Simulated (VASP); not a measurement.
# Na4SeS in VASP: further runs

Na4SeS is run at these levels: PBE; tasks: single point.

Program: VASP 6.6.1. These are calculated values, not measurements. Logs are shortened: lines on timing, memory, paths and dates and some standing lists are left out, and cuts for length are marked.

**1. The cell of the first run**

The cell holds a disordered packing, 18 atoms: a = 7.954 Å, b = 8.338 Å, c = 7.671 Å, α = 92.23°, β = 86.66°, γ = 91.26°.

**2. Single point, PBE**

File INCAR:

```
PREC     = Accurate       # precision mode
ENCUT    = 400            # plane-wave cutoff, eV
EDIFF    = 1E-6           # SCF threshold, eV
ISMEAR   = -1             # smearing method
SIGMA    = 0.1896         # smearing width, eV
LREAL    = False          # projectors in reciprocal space
LASPH    = True           # aspherical terms in the spheres
NELM     = 120            # most SCF steps
ALGO     = Normal         # electronic algorithm
ISIF     = 2              # what is computed and relaxed
LWAVE    = False          # write WAVECAR
LCHARG   = False          # write CHGCAR
GGA      = PE             # functional
NBANDS   = 75             # bands
ISYM     = 0            
GGA_COMPAT= False
```

File KPOINTS:

```
Automatic mesh
0
Gamma
  1 1 1
```

File POSCAR:

```
Na4SeS
1.0
    7.9503290000     -0.0870890000      0.2267700000
   -0.0870890000      8.3362060000     -0.1542360000
    0.2267700000     -0.1542360000      7.6656790000
Na Se S
12 3 3
Direct
    0.5070159054      0.6064646419      0.9376908013
    0.7598638813      0.8966413499      1.1884982456
    0.3824046605      0.4209756086      0.1514507311
   -0.0713541547      0.6340447981      0.9724008160
    0.9832316793      0.2426791525      0.2353325014
    0.9065479631      0.5520206139      0.3380092709
    0.6607544257      0.6224954690      0.5878265878
    0.3307419420      0.0124735497      1.1721394178
   -0.1038436367     -0.0809660085      0.5354801249
    0.4531122299      0.0731617981      0.6066335314
    0.3087170488      0.7482402470      0.5775692952
    1.0480470763      0.3856983014      0.6886273124
    0.6258292342     -0.0846895723      0.8163167964
    1.0242602222      0.0763404914      0.9607825949
    0.2185521218      0.2797916334     -0.0448714487
    0.4977754319      0.7238489608      1.2358417348
    0.7333807837      0.1501613497      0.3574233314
    1.0249191559      0.6796957554      0.6137519765
```

Potentials or basis: VASP PAW PBE potentials, release 64 (Na_pv, Se, S).

Started as:

```console
> cat potpaw_PBE.64/Na_pv/POTCAR potpaw_PBE.64/Se/POTCAR potpaw_PBE.64/S/POTCAR > POTCAR
> mpirun -np 1 vasp_gam > vasp.out
```

OUTCAR:

```text
PREC = Accurate
   ENCUT = 400
   EDIFF = 1E-6
   ISMEAR = -1
   LREAL = False
   LASPH = True
   NELM = 120
   ISIF = 2
   GGA = PE
   ISYM = 0

 ion  position               nearest neighbor table
   1  0.507  0.606  0.938-  16 2.45   3 2.45
   2  0.760  0.897  0.188-  17 2.44  16 2.52
   3  0.382  0.421  0.151-  15 2.32   1 2.45  16 2.73
   4  0.929  0.634  0.972-
   5  0.983  0.243  0.235-  17 2.28  14 2.49   6 2.74  15 2.79
   6  0.907  0.552  0.338-  18 2.55   7 2.71   5 2.74
   7  0.661  0.622  0.588-   6 2.71
   8  0.331  0.012  0.172-
   9  0.896  0.919  0.535-  18 2.38  17 2.79
  10  0.453  0.073  0.607-  13 2.59
  11  0.309  0.748  0.578-  18 2.32
  12  0.048  0.386  0.689-  18 2.55  15 2.70
  13  0.626  0.915  0.816-  10 2.59
  14  0.024  0.076  0.961-  15 2.27   5 2.49
  15  0.219  0.280  0.955-  14 2.27   3 2.32  12 2.70   5 2.79
  16  0.498  0.724  0.236-   1 2.45   2 2.52   3 2.73
  17  0.733  0.150  0.357-   5 2.28   2 2.44   9 2.79
  18  0.025  0.680  0.614-  11 2.32   9 2.38   6 2.55  12 2.55

IMPORTANT INFORMATION: All symmetrisations will be switched off!
NOSYMM: (Re-)initialisation of all symmetry stuff for point group C_1.

----------------------------------------------------------------------------------------

                                     Primitive cell

  volume of cell :     507.3775

  direct lattice vectors                    reciprocal lattice vectors
     7.950329000 -0.087089000  0.226770000     0.125900134  0.001246843 -0.003699355
    -0.087089000  8.336206000 -0.154236000     0.001246843  0.120015669  0.002377870
     0.226770000 -0.154236000  7.665679000    -0.003699355  0.002377870  0.130608868

  length of vectors
     7.954039247  8.338087533  7.670583283     0.125960643  0.120045698  0.130682883

  position of ions in fractional coordinates (direct lattice)
     0.507015905  0.606464642  0.937690801
     0.759863881  0.896641350  0.188498246
     0.382404661  0.420975609  0.151450731
     0.928645845  0.634044798  0.972400816
     0.983231679  0.242679153  0.235332501
     0.906547963  0.552020614  0.338009271
[... 10 lines left out ...]
     0.733380784  0.150161350  0.357423331
     0.024919156  0.679695755  0.613751976

  ion indices of the primitive-cell ions
   primitive index   ion index
                 1           1
                 2           2
                 3           3
                 4           4
                 5           5
                 6           6
[... 10 lines left out ...]
                17          17
                18          18

----------------------------------------------------------------------------------------

 KPOINTS: Automatic mesh

Automatic generation of k-mesh.
 Grid dimensions read from file:
 generate k-points for:    1    1    1

 Generating k-lattice:

  Cartesian coordinates                     Fractional coordinates (reciprocal lattice)
     0.125900134  0.001246843 -0.003699355     1.000000000  0.000000000 -0.000000000
     0.001246843  0.120015669  0.002377870     0.000000000  1.000000000  0.000000000
    -0.003699355  0.002377870  0.130608868     0.000000000  0.000000000  1.000000000

  Length of vectors
     0.125960643  0.120045698  0.130682883

  Shift w.r.t. Gamma in fractional coordinates (k-lattice)
     0.000000000  0.000000000  0.000000000

 Subroutine IBZKPT returns following result:
 ===========================================

 Found      1 irreducible k-points:

 Following reciprocal coordinates:
            Coordinates               Weight
  0.000000  0.000000  0.000000      1.000000
   k-points           NKPTS =      1   k-points in BZ     NKDIM =      1   number of bands    NBANDS=     75
   number of dos      NEDOS =    301   number of ions     NIONS =     18
   total plane-waves  NPLWV = 145800
   dimension x,y,z NGX =    54 NGY =   54 NGZ =   50
   dimension x,y,z NGXF=   108 NGYF=  108 NGZF=  100
   ions per type =              12   3   3
   NGX,Y,Z   is equivalent  to a cutoff of  11.29, 10.77, 10.84 a.u.
   NGXF,Y,Z  is equivalent  to a cutoff of  22.57, 21.53, 21.67 a.u.
 SYSTEM =  unknown system
   PREC   = accura    normal or accurate (medium, high low for compatibility)
   ISTART =      0    job   : 0-new  1-cont  2-samecut
   ICHARG =      2    charge: 1-file 2-atom 10-const
   ISPIN  =      1    spin polarized calculation?
   LNONCOLLINEAR =      F non collinear calculations
   LSORBIT =      F    spin-orbit coupling
   LASPH  =      T    aspherical Exc in radial PAW
   ENCUT  =  400.0 eV  29.40 Ry    5.42 a.u.  12.97 13.60 12.51*2*pi/ulx,y,z
   NELM   =    120;   NELMIN=  2; NELMDL= -5     # of ELM steps
   EDIFF  = 0.1E-05   stopping-criterion for ELM
   LREAL  =      F    real-space projection
   EDIFFG = 0.1E-04   stopping-criterion for IOM
   NSW    =      0    number of steps for IOM
   IBRION =     -1    ionic relax: 0-MD 1-quasi-New 2-CG
   NFREE  =      0    steps in history (QN), initial steepest desc. (CG)
   ISIF   =      2    stress and relaxation
   ISYM   =      0    0-nonsym 1-usesym 2-fastsym
   POTIM  = 0.5000    time-step for ionic-motion
   TEBEG  =    0.0;   TEEND  =   0.0 temperature during run
   PSTRESS=    0.0 pullay stress
   NELECT =     120.0000    total number of electrons
   NUPDOWN=      -1.0000    fix difference up-down
   EMIN   =  10.00;   EMAX   =-10.00  energy-range for DOS
   EFERMI =   0.00;   METHOD = LEGACY
   ISMEAR =    -1;   SIGMA  =   0.19  broadening in eV -4-tet -1-fermi 0-gaus
   EFERMI_NEDOS =   21; number of points for ismear=-14 and -15
   IALGO  =     38    algorithm
   IMIX   =      4    mixing-type and parameters
     AMIX     =   0.40;   BMIX     =  1.00
     AMIX_MAG =   1.60;   BMIX_MAG =  1.00
  volume/ion in A,a.u.               =      28.19       190.22
  Fermi-wavevector in a.u.,A,eV,Ry     =   1.012414  1.913185 13.945731  1.024982
  Thomas-Fermi vector in A             =   2.145522
   LORBIT       =      0    0 simple, 1 ext, 2 COOP (PROOUT), +10 PAW based schemes
   GGA     = PE    functional components
   LHFCALC =     F    Hartree Fock is set to
   AEXX    =    0.0000 exact exchange contribution
   IVDW    =     0    specifies the selected vdW correction
   LEPSILON=     F    determine dielectric tensor
   LRPA    =     F    only Hartree local field effects (RPA)
 non-spin polarized calculation
  energy-cutoff  :      400.00
  volume of cell :      507.38
 maximum number of plane-waves:      4609
 NGX is ok and might be reduce to    50
   NGX = 25   NGY = 27   NGZ = 25

 number of electron     119.9999979 magnetization

 Free energy of the ion-electron system (eV)
  ---------------------------------------------------
  ext. energy  EPLUGINS =         0.00000000
  ---------------------------------------------------
  free energy    TOTEN  =       -46.34072463 eV

  energy without entropy =      -46.09294900  energy(sigma->0) =      -46.21683681

 E-fermi :   1.2289     XC(G=0):  -7.3013

 val. band max:        0.6178148425   @ k =   0.0000   0.0000   0.0000
 cond. band min:       1.7660635020   @ k =   0.0000   0.0000   0.0000
 fundamental gap:      1.1482486595
 Fermi energy:         1.2289055811

 k-point     1 :       0.0000    0.0000    0.0000
  band No.  band energies     occupation
      1     -24.0749      2.00000
      2     -24.0090      2.00000
      3     -23.9594      2.00000
      4     -23.9357      2.00000
      5     -23.9118      2.00000
      6     -23.8983      2.00000
[... 64 lines left out ...]
     71       5.1974      0.00000
     72       5.3852      0.00000
 [bands above 72 left out]

------------------------ aborting loop because EDIFF is reached ----------------------------------------

  FORCE on cell =-STRESS in cart. coord.  units (eV):
  Direction    XX          YY          ZZ          XY          YZ          ZX
  --------------------------------------------------------------------------------------
  -------------------------------------------------------------------------------------
  Total       12.5661883     13.1066684     15.3284615      4.7160737      1.3455702     -3.2029168
  in kB       39.6810334     41.3877411     48.4036352     14.8922389      4.2489907    -10.1140494
  external PRESSURE =      43.1574699 kB  Pullay stress =       0.0000000 kB

 VOLUME and BASIS-vectors are now :
 -----------------------------------------------------------------------------
  energy-cutoff  :      400.00
  volume of cell :      507.38
      direct lattice vectors                 reciprocal lattice vectors
     7.950329000 -0.087089000  0.226770000     0.125900134  0.001246843 -0.003699355
    -0.087089000  8.336206000 -0.154236000     0.001246843  0.120015669  0.002377870
     0.226770000 -0.154236000  7.665679000    -0.003699355  0.002377870  0.130608868

 POSITION                                       TOTAL-FORCE (eV/Angst)
 -----------------------------------------------------------------------------------
      4.19077      4.86683      7.20947         0.127533      0.599209     -0.908173
      6.00583      7.37934      1.47899        -0.112321      0.177902     -0.941367
      3.03792      3.45268      1.18276         1.400335      0.747751      2.677150
      7.54833      5.05467      7.56691         0.219172      0.417775     -0.718412
      7.84925      1.90110      1.98952         1.169019      0.725643      0.237874
      7.23593      4.47067      2.71151        -0.054193     -0.206039     -0.259522
[... 10 lines left out ...]
      5.89859      1.13278      2.88304        -1.856231      0.862006      1.716710
      0.27810      5.56925      4.60564        -1.116278     -1.662815      0.533782
 -----------------------------------------------------------------------------------
    total drift:                                0.001478      0.000756      0.002810

  FREE ENERGIE OF THE ION-ELECTRON SYSTEM (eV)
  ---------------------------------------------------
  free  energy   TOTEN  =       -46.3407246322 eV

  energy  without entropy=      -46.0929489969  energy(sigma->0) =      -46.21683681
```

Run time: 29 s. Hardware: 1 thread of Intel Xeon 8481C, shared host; peak memory 0.35 GiB.

What came out:

| Quantity | Value |
| --- | --- |
| Free energy | -46.3407 eV |
| Pressure | 4.3 GPa |
| Largest force | 3.124 eV/Å |

Forces in eV/Å, atoms in the order of the input:
```
Na   0.128  0.599 -0.908
Na  -0.112  0.178 -0.941
Na   1.400  0.748  2.677
Na   0.219  0.418 -0.718
Na   1.169  0.726  0.238
Na  -0.054 -0.206 -0.260
Na   0.004  0.163 -0.201
Na   0.430 -0.431 -0.393
Na  -0.574  1.739  0.358
Na   0.251  0.887 -0.326
Na   1.426  0.295 -0.418
Na  -0.170 -0.718 -0.275
Se   0.004 -1.093  0.233
Se  -1.227 -2.304 -1.717
Se   0.615  0.712 -1.403
S   -0.536 -0.911  1.804
S   -1.856  0.862  1.717
S   -1.116 -1.663  0.534
```

Levels at points of the mesh, in eV from the Fermi level:
```
           k point  band 56  band 57  band 58  band 59  band 60  band 61  band 62  band 63  band 64  band 65
(0.00, 0.00, 0.00)    -1.39    -1.17    -0.98    -0.68    -0.61     0.54     0.76     1.58     1.83     2.06
```

Caveat: the k points lie up to 0.82 Å⁻¹ apart, too coarse for converged energies, forces and pressures; the atoms stand as in a frame of molecular dynamics.

**3. Single point, PBE**

File INCAR:

```
PREC = Accurate ; ENCUT = 400
EDIFF = 1E-6 ; ISMEAR = -1
SIGMA = 0.1362 ; LREAL = False
LASPH = True ; NELM = 120
ALGO = Normal ; ISIF = 2
LWAVE = False ; LCHARG = False
GGA = PE ; ISYM = 0
NBANDS = 75 ; GGA_COMPAT = False
```

File KPOINTS:

```
regular mesh
0
Gamma
  1 1 1
```

File POSCAR:

```
Na4SeS
1.0
    7.9503290000     -0.0870890000      0.2267700000
   -0.0870890000      8.3362060000     -0.1542360000
    0.2267700000     -0.1542360000      7.6656790000
Na Se S
12 3 3
Direct
    0.6290746470      0.2174533446      1.0312403998
    0.6682644546      0.8239630943      0.0651314047
    0.3112337477      0.5234546641      0.6693630240
    0.9953787492      0.7078084415      0.8103972921
    1.2110348582     -0.3180416510      0.1862306200
    1.0029943364      0.2753072497      0.3008258320
    0.6187488097      0.5835372366      0.5367644251
    0.3406750907      0.1809373039      0.1932336530
    0.7049031747      1.0471503900      0.6964330746
    0.3605797535      0.1221190392      0.6222408323
   -0.0194012447      0.9256382487      0.4947532190
   -0.0035114379      0.2845324066      0.6353870843
    0.4622631227      0.8287089089      0.7898554504
   -0.0693593788      0.0914279780      0.8890913789
    0.2011969589      0.3722861858      0.9606077293
    0.2806407880      0.9170127872      0.3519915813
    0.6458038035      0.2506796365      0.4637418154
    0.0095914911      0.5597862991      0.5081083016
```

Potentials or basis: VASP PAW PBE potentials, release 64 (Na_pv, Se, S).

Started as:

```console
> cat potpaw_PBE.64/Na_pv/POTCAR potpaw_PBE.64/Se/POTCAR potpaw_PBE.64/S/POTCAR > POTCAR
> mpirun -np 1 vasp_gam > vasp.out
```

Run time: 32 s. Hardware: 1 thread of Intel Xeon 8481C, shared host; peak memory 0.35 GiB.

It converged, with:

| Property | Result |
| --- | --- |
| Free energy | -49.0028 eV |
| Pressure | 1.7 GPa |
| Largest force | 2.210 eV/Å |

Forces in eV/Å, atoms in the order of the input:
```
Na   0.402  0.490  0.199
Na  -0.187  0.142  0.235
Na  -0.252  0.357 -0.053
Na   0.249  0.179  0.315
Na  -0.269 -1.169 -0.539
Na  -0.632  0.369 -1.015
Na   0.961  0.029 -0.156
Na  -0.117 -0.284  0.308
Na  -1.523 -0.488 -1.109
Na  -0.074 -0.431  0.155
Na   0.144 -0.675 -0.176
Na  -0.330  0.522  0.672
Se   0.143 -0.569  0.194
Se   1.016 -1.091  1.632
Se   0.342  0.233  0.288
S    0.228  1.495  0.436
S   -0.045  0.314 -0.788
S   -0.056  0.578 -0.598
```

Stress tensor (GPa, compression positive):
```
 2.20  2.04  0.33
 2.04  0.74 -0.93
 0.33 -0.93  2.02
```

Levels at points of the mesh, in eV from the Fermi level:
```
           k point  band 58  band 59  band 60  band 61  band 62  band 63
(0.00, 0.00, 0.00)    -0.45    -0.34    -0.12     0.06     1.65     2.23
```

Caveat: the k points lie up to 0.82 Å⁻¹ apart, too coarse for converged energies, forces and pressures; the atoms stand as in a frame of molecular dynamics.

**4. Single point, PBE**

File INCAR:

```
PREC = Accurate
ENCUT = 400
EDIFF = 1E-6
ISMEAR = -1
SIGMA = 0.05
LREAL = False
LASPH = True
NELM = 120
ALGO = Normal
ISIF = 2
LWAVE = False
LCHARG = False
GGA = PE
ISYM = 0
NBANDS = 75
GGA_COMPAT = False
```

KPOINTS is that of step 3.

File POSCAR:

```
Na4SeS
1.0
    7.9503290000     -0.0870890000      0.2267700000
   -0.0870890000      8.3362060000     -0.1542360000
    0.2267700000     -0.1542360000      7.6656790000
Na Se S
12 3 3
Direct
    0.5548197119      0.3333506751      0.7126689245
    0.5849439969     -0.0622076762      0.0941402042
    0.2759630361      0.6122570898      0.5237550316
    0.9059850941      0.6555985007     -0.0444201159
    0.2833713860      0.6657053814      0.0936140955
    0.9138959370      0.2330263334      0.1279872100
    0.6870835147      0.5477362744      0.3644609595
    0.3301967993      0.2172825082      0.3081656637
    0.6014419988      0.9399507766      0.5625815072
    0.2200580608      0.9852278258      0.7148102644
    0.9656489847      0.8169644411      0.4351478985
    0.9471964629      0.2584492493      0.5480159600
    0.5375863852      0.6675659666      0.7845350999
    0.8600239751      0.9696990797      0.8181530782
    0.1994972399      0.3049601778      0.8388498721
    0.3053113641      0.8886811081      0.3513805054
    0.6495207922      0.2181069692      0.3806796654
    1.0320948172      0.5043066851      0.3088468881
```

Started as:

```console
> cat potpaw_PBE.64/Na_pv/POTCAR potpaw_PBE.64/Se/POTCAR potpaw_PBE.64/S/POTCAR > POTCAR
> mpirun -np 1 vasp_gam > vasp.out
```

Run time: 50 s. Hardware: 1 thread of Intel Xeon 8481C, shared host; peak memory 0.35 GiB.

The run converged. Its results:

```yaml
Free_energy: -52.9878 eV
Pressure: -0.7 GPa
Largest_force: 0.477 eV/Å
Band_gap_on_the_k_mesh: zero (filled and empty bands touch)
```

Forces on the atoms (eV/Å):
```
Na  -0.242 -0.120  0.167
Na  -0.053  0.161  0.082
Na  -0.016 -0.293  0.295
Na  -0.128 -0.225 -0.066
Na  -0.052 -0.460 -0.118
Na   0.135  0.018 -0.335
Na   0.049 -0.336  0.085
Na  -0.234  0.007 -0.181
Na  -0.253  0.112 -0.130
Na   0.027 -0.003  0.032
Na   0.303  0.053 -0.058
Na   0.107  0.151  0.269
Se  -0.012  0.137  0.207
Se   0.196  0.155 -0.062
Se  -0.051  0.243 -0.164
S    0.098  0.316  0.197
S    0.220 -0.064 -0.011
S   -0.095  0.147 -0.209
```

Stress tensor (GPa, compression positive):
```
 0.08  1.43  0.13
 1.43 -0.61  0.06
 0.13  0.06 -1.65
```

Levels at points of the mesh, in eV from the Fermi level:
| k point | band 57 | band 58 | band 59 | band 60 | band 61 | band 62 | band 63 | band 64 |
| --- | --- | --- | --- | --- | --- | --- | --- | --- |
| (0.00, 0.00, 0.00) | -1.33 | -0.86 | -0.50 | 0.00 | 0.00 | 1.37 | 2.55 | 2.73 |

Caveat: the k points lie up to 0.82 Å⁻¹ apart, too coarse for converged energies, forces and pressures; the atoms stand as in a frame of molecular dynamics.

**5. The runs side by side**

```csv
cell,smearing,pressure (GPa),largest force (eV/Å)
"as given, atomic positions A",fermi-dirac 0.1896 eV,4.3,3.12
"as given, atomic positions B",fermi-dirac 0.1362 eV,1.7,2.21
"as given, atomic positions C",fermi-dirac 0.05 eV,-0.7,0.48
```

Alike in all rows: task single point; level PBE; potentials or basis VASP PAW PBE potentials, release 64 (Na_pv, Se, S); no spin polarisation; k mesh 1 × 1 × 1; cutoff (eV) 400.

Caveats: all runs use coarse meshes; the atoms stand as in a frame of molecular dynamics.

Absolute energies hang on the potentials; compare differences alone.
